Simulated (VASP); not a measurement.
A cell of Li2O (antifluorite) near equilibrium:

```xyz
3
Lattice="0.0000 2.3118 2.3118 2.3118 0.0000 2.3118 2.3118 2.3118 0.0000" Properties=species:S:1:pos:R:3 pbc="T T T"
Li     1.1559     1.1559     1.1559
Li     3.4677     3.4677     3.4677
O      2.3118     2.3118     0.0000
```

Method: PBE GGA, VASP's PBE PAW potentials (set 64) (plane waves; VASP 6.6.1).

| run | ΔE (meV/atom) | σxx | σyy | σzz | largest shear component, with its sign (GPa) | largest force (eV/Å) | gap (eV) |
|---|---|---|---|---|---|---|---|
| as it is | 0.0 | -0.19 | -0.19 | -0.19 | 0.00 | 0.000 | 4.97 |
| after one change | 2.5 | 0.27 | 0.27 | 4.01 | 0.00 | 0.000 | 4.93 |
Stress is in GPa, positive when the cell is compressed; gaps are those on the k-mesh, and 0.00 means metallic.

Task: Which change was made?
A) atom 3 (O) moved by 0.100 Å along x
B) uniaxial strain of -2.0 % along z
C) atom 3 (O) moved by -0.150 Å along z
D) uniaxial strain of +3.0 % along y

Result: B, uniaxial strain of -2.0 % along z

The compound is Li2O in the antifluorite structure.
